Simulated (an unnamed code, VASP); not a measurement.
**Two plane-wave programs on NbTe2**

Contents of INCAR:

```
SYSTEM = NbTe2
PREC = Accurate ; ENCUT = 520
EDIFF = 1E-6 ; ISMEAR = 0
SIGMA = 0.1 ; LREAL = .FALSE.
LASPH = .TRUE. ; NELM = 100
ALGO = Fast ; ISIF = 2
LWAVE = .FALSE. ; LCHARG = .FALSE.
LDIPOL = .TRUE. ; IDIPOL = 3
DIPOL = 0.5 0.5 0.500 ; GGA = PE
IVDW = 12 ; NBANDS = 20
```

The input KPOINTS:

```
Automatic mesh
0
G
  15 15 1
  0 0 0
```

Contents of POSCAR:

```
NbTe2
1.0
    3.5942020837      0.0000000000      0.0000000000
   -1.7971010419      3.1126703108      0.0000000000
    0.0000000000      0.0000000000     32.0000000000
Nb Te
1 2
Direct
    0.0000000000      0.0000000000      0.5000000000
    0.3333333333      0.6666666667      0.5586399653
    0.6666666667      0.3333333333      0.4413600347
```

Input for the unnamed code:

```yaml
crystal:
  lattice:
    - [3.5942020837, 0.0, 0.0]
    - [-1.7971010419, 3.1126703108, 0.0]
    - [0.0, 0.0, 32.0]
  atoms:
    - { symbol: Nb, position: [0.0, 0.0, 0.5] }
    - { symbol: Te, position: [0.3333333333, 0.6666666667, 0.5586399653] }
    - { symbol: Te, position: [0.6666666667, 0.3333333333, 0.4413600347] }
  periodic: [true, true, false]
basis:
  ecutwfc: 420
kpoints:
  mp_grid: { grid: [15, 15, 1] }
  band_path:
    path:
      - [0, 0, 0]
      - [0.5, 0, 0]
      - [0.333333333333, 0.333333333333, 0]
      - [0, 0, 0]
    npoints: 16
hamiltonian:
  xc: pbe
  dispersion: d3bj
scf:
  occupations: { method: gaussian, width: 0.1 }
output:
  forces: true
  stress: true
  eigenvalues: true
  populations: true
  dos: { projected: true, de: 0.02, nscf_kmesh: { grid: [30, 30, 1] } }
  bader: true
```

Alike in both runs: task single point; functional PBE; dispersion D3(BJ); k mesh 15 × 15 × 1; occupations gaussian, width 0.1 eV; no spin polarisation.

|  | VASP | unnamed code |
| --- | --- | --- |
| version | VASP 6.6.1 | unnamed code |
| potentials or method | VASP PAW PBE potentials, release 64 (Nb_sv, Te) | scalar-relativistic, plane waves, PAW |
| plane-wave cutoff (eV) | 520 | 420 |
| valence electrons in the cell | 25 | 45 |

```csv
,VASP,unnamed code,unnamed code less VASP
gap on the k mesh at the Fermi level (eV),none,none,-
rms of the force components (eV/Å),0.004,0.000,-0.0033
dispersion energy (meV/atom),-396.3,-396.3,+0.09
"work function, face that differs most (eV)",4.57,4.57,+0.002
```

Atom by atom the forces differ by 0.003 eV/Å (rms over components). A gap of «none» marks a metal or a gap that the smearing closes. With one functional, cell and mesh, what is left measures potentials, basis and numerics. The two sets of potentials don't hold the same shells in valence.

The runs have no spin-orbit coupling, so splittings on Te are missing.
